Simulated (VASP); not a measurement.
```
ZrSe2
1.0
    1.85656    -3.21566     0.00000
    1.85656     3.21566     0.00000
    0.00000     0.00000     6.28752
Zr Se
1 2
Direct
  0.00000   0.00000   0.00000
  0.33333   0.66667   0.24464
  0.66667   0.33333   0.75536
```

These are MS2 meta-GGA, VASP's PBE PAW potentials (set 64) (plane waves; VASP) values and carry that method's errors. Settings: 520 eV cut-off, 7×7×4 Γ-centred mesh, Gaussian smearing of 0.050 eV, potentials Zr_sv Se.

### Question
The ions and cell shape at fixed volume are relaxed. Predict the relaxed structure.

### Answer

```
ZrSe2
1.0
    1.87852    -3.25368     0.00000
    1.87852     3.25368     0.00000
    0.00000     0.00000     6.14141
Zr Se
1 2
Direct
  0.00000   0.00000   0.00000
  0.33333   0.66667   0.25714
  0.66667   0.33333   0.74286
```
Space group P-3m1 (164), at a tolerance of 0.03 Å.

### Question
How much energy does the relaxation gain?

### Answer
The energy (σ→0) changes by -19.7 meV/atom, in 5 ionic steps.

The compound is ZrSe2 in the 1T layered structure. This cell is one point of a volume scan, at 0.94 of the reference volume. Symmetry was kept, so distortions that lower it aren't found.
